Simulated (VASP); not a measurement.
VASP runs on LaB$_{6}$ (space group Pm-3m) share one base input (PBE GGA, plane waves, VASP's PBE PAW potentials (set 64)) and change the settings named in each case.

**POSCAR**
```
LaB6
4.1862460
  1.0000000000   0.0000000000   0.0000000000
  0.0000000000   1.0000000000   0.0000000000
  0.0000000000   0.0000000000   1.0000000000
La B
1 6
Cart
  0.0000000000   0.0000000000   0.0000000000
  0.8001200000   0.5000000000   0.5000000000
  0.1998800000   0.5000000000   0.5000000000
  0.5000000000   0.8001200000   0.5000000000
  0.5000000000   0.1998800000   0.5000000000
  0.5000000000   0.5000000000   0.8001200000
  0.5000000000   0.5000000000   0.1998800000
```

### INCAR
```
# general
SYSTEM  = LaB6
PREC    = Accurate
ENCUT   = 400
LREAL   = F
LASPH   = T

# electronic loop
EDIFF   = 1E-6
NELM    = 100
ALGO    = Normal
LMAXMIX = 6

# smearing
ISMEAR  = 0
SIGMA   = 0.136

# functional
GGA     = PE

# ions
ISIF    = 2

# output
LWAVE   = F
LCHARG  = F
```

### KPOINTS
```
Automatic mesh
0
Gamma
7 7 7
0 0 0
```

POTCAR, in this order: La B (PBE.64 set). Program: vasp_std.

```
change                                                                                                                                                                          E (eV/atom)  P (GPa)  largest force (eV/Å)  −TS (eV)
------------------------------------------------------------------------------------------------------------------------------------------------------------------------------  -----------  -------  --------------------  --------
base run                                                                                                                                                                            -7.0006    -3.77                 0.039   -0.0178
GGA removed, POTCAR La B (LDA.64 set)                                                                                                                                               -7.7445   -10.65                 0.204   -0.0178
GGA_COMPAT = .FALSE., LNONCOLLINEAR = .TRUE., LSORBIT = .TRUE., MAGMOM = 0.0 0.0 0.0 0.0 0.0 0.0 0.0 0.0 0.0 0.0 0.0 0.0 0.0 0.0 0.0 0.0 0.0 0.0 0.0 0.0 0.0, program vasp_ncl      -7.0415    -3.79                 0.041   -0.0179
KPOINTS 5×5×5 Γ-centred mesh                                                                                                                                                        -7.0001    -3.84                 0.048   -0.0211
```
 Energies of different potentials or functionals have different zeros.

The structure comes from a computed database's LaB6 entry; how it stands against other phases isn't given here. The cell was not relaxed at this level. The electron count is odd and the run is not spin-polarised, which forces a metal.
